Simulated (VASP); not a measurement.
An input for Quantum ESPRESSO's pw.x (written as the equivalent of a VASP run, and not itself run):

```
&CONTROL
  calculation = 'vc-relax'
  pseudo_dir = './pseudo'
  outdir = './out'
  tprnfor = .true.
  tstress = .true.
  nstep = 30
  forc_conv_thr = 0.00039
/
&SYSTEM
  ibrav = 0
  nat = 4
  ntyp = 2
  ecutwfc = 96
  occupations = 'smearing'
  smearing = 'methfessel-paxton'
  degauss = 0.00735
  input_dft = 'vdw-df2'
/
&ELECTRONS
  conv_thr = 7.3e-09
  electron_maxstep = 100
/
&IONS
/
&CELL
  cell_dofree = 'shape'
/
ATOMIC_SPECIES
  Mn 54.938 Mn.upf
  As 74.922 As.upf
CELL_PARAMETERS angstrom
     1.9207418   -3.3268218    0.0000000
     1.9207418    3.3268218    0.0000000
     0.0000000    0.0000000    4.7772884
ATOMIC_POSITIONS crystal
  Mn   0.0000000  1.0000000  0.5000000
  Mn   0.0000000  1.0000000  0.0000000
  As   0.3333330  0.6666670  0.2500000
  As   0.6666670  0.3333330  0.7500000
K_POINTS automatic
  9 9 7 0 0 0
```

Translate this input to VASP (INCAR, KPOINTS, POSCAR, choice of POTCAR).

One answer among several that fit: 
### KPOINTS
```
Automatic
0
Gamma
9 9 7
```

INCAR:
```
AGGAC  =  0.0
ALGO  =  Normal
EDIFF  =  1E-7
EDIFFG  =  -0.01
ENCUT  =  520
GGA  =  ML
IBRION  =  2
ISIF  =  4
ISMEAR  =  1
LASPH  =  .TRUE.
LCHARG  =  .FALSE.
LMAXMIX  =  4
LREAL  =  .FALSE.
LUSE_VDW  =  .TRUE.
LWAVE  =  .FALSE.
NELM  =  100
NSW  =  30
PREC  =  Accurate
SIGMA  =  0.1
SYSTEM  =  MnAs
ZAB_VDW  =  -1.8867
```

**POSCAR**
```
MnAs
1.0
  1.9207418111  -3.3268218497   0.0000000000
  1.9207418111   3.3268218497   0.0000000000
  0.0000000000   0.0000000000   4.7772883635
Mn As
2 2
Cart
  1.9207418111   3.3268218497   2.3886441818
  1.9207418111   3.3268218497   0.0000000000
  1.9207418111   1.1089428344   1.1943220909
  1.9207418111  -1.1089428344   3.5829662726
```

POTCAR, in this order: Mn_pv As (PBE.64 set). Program: vasp_std.

What does not carry over: the potentials are each code's own (VASP's PAW set, PseudoDojo norm-conserving files in pw.x), so ENCUT and ecutwfc are chosen apart and not converted; conv_thr bounds pw.x's estimated SCF error, while EDIFF bounds the energy change between steps; forc_conv_thr acts on force components and is met together with etot_conv_thr.

The compound is MnAs in the NiAs type structure. This cell is one point of a volume scan, at 0.97 of the reference volume. Symmetry was kept, so distortions that lower it aren't found.
